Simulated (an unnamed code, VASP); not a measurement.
# Two plane-wave programs on NiS2

File INCAR:

```
SYSTEM = NiS2
PREC = Accurate
ENCUT = 520
EDIFF = 1E-7
ISMEAR = 0
SIGMA = 0.1
LREAL = .FALSE.
LASPH = .TRUE.
NELM = 100
ALGO = Fast
ISIF = 2
LWAVE = .FALSE.
LCHARG = .TRUE.
LDIPOL = .TRUE.
IDIPOL = 3
DIPOL = 0.5 0.5 0.380
GGA = PE
IVDW = 12
LELF = .TRUE.
LVHAR = .TRUE.
LVACPOTAV = .TRUE.
NBANDS = 31
```

The input KPOINTS:

```
Automatic mesh
0
G
  12 12 1
  0 0 0
```

POSCAR

```
NiS2
1.0
    3.4866830061      0.0000000000      0.0000000000
   -1.7433415030      3.0195560582      0.0000000000
    0.0000000000      0.0000000000     21.7936205568
Ni S
2 4
Direct
    0.0000000000      0.0000000000      0.2557356234
    0.0000000000      0.1666666667      0.5052035934
    0.3333333333      0.6666666667      0.3049888045
    0.3333333333      0.6666666667      0.2064824423
    0.3333333333      0.8333333333      0.5544567744
    0.3333333333      0.8333333333      0.4559504123
```

Input for the unnamed code:

```yaml
crystal:
  lattice:
    - [3.4866830061, 0.0, 0.0]
    - [-1.743341503, 3.0195560582, 0.0]
    - [0.0, 0.0, 21.7936205568]
  atoms:
    - { symbol: Ni, position: [0.0, 0.0, 0.2557356234] }
    - { symbol: S, position: [0.3333333333, 0.6666666667, 0.3049888045] }
    - { symbol: S, position: [0.3333333333, 0.6666666667, 0.2064824423] }
    - { symbol: Ni, position: [0.0, 0.1666666667, 0.5052035934] }
    - { symbol: S, position: [0.3333333333, 0.8333333333, 0.5544567744] }
    - { symbol: S, position: [0.3333333333, 0.8333333333, 0.4559504123] }
basis:
  ecutwfc: 420
kpoints:
  mp_grid: { grid: [12, 12, 1] }
hamiltonian:
  xc: pbe
  dispersion: d3bj
scf:
  occupations: { method: gaussian, width: 0.1 }
output:
  forces: true
  eigenvalues: true
efield:
  axis: 3
  dipole_correction: true
  ramp_width: 0.04
```

Alike in both runs: task single point; functional PBE; dispersion D3(BJ); k mesh 12 × 12 × 1; occupations gaussian, width 0.1 eV; no spin polarisation.

```csv
,VASP,unnamed code
version,VASP 6.6.1,unnamed code
potentials or method,"VASP PAW PBE potentials, release 64 (Ni, S)","scalar-relativistic, plane waves, PAW"
plane-wave cutoff (eV),520,420
valence electrons in the cell,44,60
```

The unnamed code gave:

| Property | Result |
| --- | --- |
| gap on the k mesh at the Fermi level (eV) | none |
| rms of the force components (eV/Å) | 0.100 |
| work function, face that differs most (eV) | 3.97 |

Estimate VASP's values.

gap on the k mesh at the Fermi level (eV): none; rms of the force components (eV/Å): 0.044; work function, face that differs most (eV): 3.95.

A gap of «none» marks a metal or a gap that the smearing closes. With one functional, cell and mesh, what is left measures potentials, basis and numerics. The two sets of potentials don't hold the same shells in valence.

Caveats: the run has no spin polarisation. Spin polarisation is off, so any magnetic state and its effect on volume and gap are missing.

Time and hardware:

|  | unnamed code | VASP |
| --- | --- | --- |
| wall time | 35 s | not given |
| run on | 1 thread | 1 core |
| processor | Intel Xeon Platinum 8124M (Skylake/Cascade Lake) | Intel Xeon Platinum 8559C (Emerald Rapids) |
| launch command | `dft run input.yaml --threads 1 --pin off --max-ram 3072MiB --backend cpu --events-out ev --progress --plain --runs-dir out` | `mpirun -np 1 vasp_std > vasp.out` |

Each run was timed once on a host shared with other jobs, which can slow it. A time includes anything else that the run computed. The unnamed code was a development build.
